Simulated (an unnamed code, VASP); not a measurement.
# TaO2 in two plane-wave programs, part 2 of 2

One calculation is typed for both programs; each brings its own data sets. How far apart do they land? Of the first pair: The structure shown is the start of the unnamed-code relaxation below; VASP solves that cell, so the two are compared at the walk's first step.

VASP 6.6.1 and the unnamed code.

So far. Step 3 (VASP: single point, PBE, start cell, pair 1): The run ends at a pressure of 0.07 GPa, with forces up to 1.5 eV/Å.

## 5. Further runs

Further runs change the set-up of one program: the unnamed code's method, potentials or start, or VASP's data sets, cutoff or form of LDA. The table gives that difference for each run.

```
                                   run  r.m.s. force difference (meV/Å)
                              as above                               33
VASP with the data sets Ta_sv_GW and O                               14
```

## 6. The unnamed code: relaxation, PBE

This run makes the geometry at which the two programs are then compared.

The structure compared here is the end of the unnamed-code relaxation.

This is the run of step 2 again, met here at its other cell.

## 7. VASP: single point, PBE, relaxed cell, pair 2

The same cell, functional, mesh and smearing now go to VASP, with its own data sets.

INCAR reads:

```
SYSTEM = TaO2
PREC = Accurate
ENCUT = 520
EDIFF = 1E-06
NELM = 120
ISMEAR = 1
SIGMA = 0.15
LREAL = .FALSE.
ALGO = Normal
GGA = PE
NBANDS = 43
LASPH = .TRUE.
LORBIT = 11
LWAVE = .FALSE.
LCHARG = .FALSE.
ISIF = 2
LDIPOL = .TRUE.
IDIPOL = 3
DIPOL = 0.5 0.5 0.353
LVHAR = .TRUE.
GGA_COMPAT = .FALSE.
NELMDL = -8
KPAR = 2
```

POSCAR reads:

```
TaO2
1.0
    3.0747099676      0.0000000000      0.0000000000
    1.5373549838      7.8544491098      0.0000000000
    0.0000000000      0.0000000000     28.3080000000
Ta O
3 6
Direct
    0.3241321693      0.3517356614      0.3510353430
    0.6666666666      0.6666666667      0.3532570299
    0.0092011639      0.9815976721      0.3554787169
    0.8859516407      0.2280967185      0.3860124241
    0.2220418852      0.5559162296      0.3945349335
    0.5505353895      0.8989292209      0.3962239748
    0.4473816925      0.1052366150      0.3205016358
    0.7827979437      0.4344041125      0.3102900850
    0.1112914480      0.7774171039      0.3119791263
```

KPOINTS reads:

```
Automatic mesh
0
Gamma
12 12 1
0 0 0
```

PAW data sets: Ta_pv and O (PBE family, release 64).

Launch:

```console
> mpirun -np 2 vasp_std
```

Log:

```text
[... set-up lines as in an earlier step ...]
 entering main loop
       N       E                     dE             d eps       ncg     rms          rms(c)
DAV:   1     0.634728696904E+03    0.63473E+03   -0.31535E+04  4730   0.121E+03
DAV:   2     0.110692587426E+02   -0.62366E+03   -0.61019E+03  5351   0.293E+02
DAV:   3    -0.972796790147E+02   -0.10835E+03   -0.10767E+03  4196   0.123E+02
DAV:   4    -0.101089729838E+03   -0.38101E+01   -0.37697E+01  4636   0.245E+01
[...]
DAV:  26    -0.863419995837E+02   -0.45190E-05   -0.12319E-07  2604   0.915E-04    0.190E-04
DAV:  27    -0.863420012360E+02   -0.16523E-05   -0.56217E-08  2500   0.605E-04    0.623E-05
DAV:  28    -0.863420017677E+02   -0.53166E-06   -0.16752E-08  2200   0.374E-04
   1 F= -.86342002E+02 E0= -.86342565E+02  d E =0.168820E-02
```

OUTCAR, selected parts (step 7):

```text
  Total        0.7013026      0.6203409      0.2883194      0.0000000      0.0064176      0.0000000
  in kB        1.6435652      1.4538242      0.6757022      0.0000000      0.0150403      0.0000000
  external PRESSURE =       1.2576972 kB  Pullay stress =       0.0000000 kB

 POSITION                                       TOTAL-FORCE (eV/Angst)
 -----------------------------------------------------------------------------------
      1.53735      2.76269      9.93711        -0.000000     -0.033328     -0.008905
      3.07471      5.23630     10.00000         0.000000     -0.000000      0.000000
      1.53735      7.70991     10.06289         0.000000      0.033328      0.008905
      3.07471      1.79157     10.92724        -0.000000     -0.007238      0.050143
      1.53735      4.36642     11.16849         0.000000      0.029644      0.074508
      3.07471      7.06059     11.21631        -0.000000     -0.021995      0.071977
      1.53735      0.82658      9.07276         0.000000      0.007238     -0.050143
      3.07471      3.41200      8.78369         0.000000      0.021995     -0.071977
      1.53735      6.10618      8.83151         0.000000     -0.029644     -0.074508
 -----------------------------------------------------------------------------------
    total drift:                               -0.000010     -0.000025     -0.000038

  FREE ENERGIE OF THE ION-ELECTRON SYSTEM (eV)
  ---------------------------------------------------
  free  energy   TOTEN  =       -86.3420017677 eV

  energy  without entropy=      -86.3436899717  energy(sigma->0) =      -86.34256450

[... 1 part as in an earlier step ...]

[... 2 further parts left out ...]
[key lines of the parts left out:]
E-fermi :  -3.7058
```

The run ends at a pressure of 0.13 GPa, with forces up to 0.080 eV/Å.

## 8. Differences

What differs besides the data sets and the points named for the pairs above, as far as they apply: the data sets hold 75 valence electrons in the unnamed code (on its default PAW (the set named soft_2) files) and 69 in VASP. Total energies have different zeros and are not compared.

Forces (eV/Å; atoms numbered as in POSCAR):

```
atom        unnamed x, y, z           VASP x, y, z
 Ta1   0.000, 0.000, -0.001  0.000, -0.033, -0.009
 Ta2    0.000, 0.000, 0.000    0.000, 0.000, 0.000
 Ta3    0.000, 0.000, 0.001    0.000, 0.033, 0.009
  O4    0.000, 0.000, 0.000   0.000, -0.007, 0.050
  O5    0.000, 0.001, 0.001    0.000, 0.030, 0.075
  O6  0.000, -0.001, -0.001   0.000, -0.022, 0.072
  O7    0.000, 0.000, 0.000   0.000, 0.007, -0.050
  O8    0.000, 0.001, 0.001   0.000, 0.022, -0.072
  O9  0.000, -0.001, -0.001  0.000, -0.030, -0.075
```

The forces differ by 34 meV/Å r.m.s., where the r.m.s. force is 0.001 eV/Å in the unnamed code and 0.034 eV/Å in VASP: the atoms lie near their places of rest in the unnamed code, so a percentage would say little (all taken over all components). Where the cell holds vacuum, a pressure given here is an average over it and none of the material.

## 9. What came out

| Item | Value |
| --- | --- |
| r.m.s. force difference (single point, PBE, start cell, pair 1) | 6.1 % of the r.m.s. force |
| r.m.s. force difference (single point, PBE, relaxed cell, pair 2) | 34 meV/Å |

In words: The r.m.s. force difference is 34 meV/Å (single point, PBE, relaxed cell, pair 2), beyond the 12 meV/Å picked in this series as the mark of a large difference. The data sets hold unlike numbers of valence electrons (75 in the unnamed code and 69 in VASP), so part of the differences may come from the potentials. Single point, PBE, start cell, pair 1, VASP with the data sets Ta_sv_GW and O: r.m.s. force difference goes from 33 to 14 meV/Å. What causes the difference of the single point, PBE, relaxed cell, pair 2 pair stays open here. Such differences can come from data sets, numerical settings and the points named under the comparisons, not from the functional's error against experiment.

[Lines on the potential files, build, host, timing and source positions are cut from VASP's logs without a mark.]

[Logs are printed without paths, hosts, clocks, repeated set-up lines and the standing remarks that a program may print on its own settings, such as how far it seeks lower states.]

[Hosts, paths, dates, database ids (printed as entryN), source tags and the programs' standing remarks are cut or masked in the printed files.]

[VASP runs that did not converge can be left out without a line of their own.]
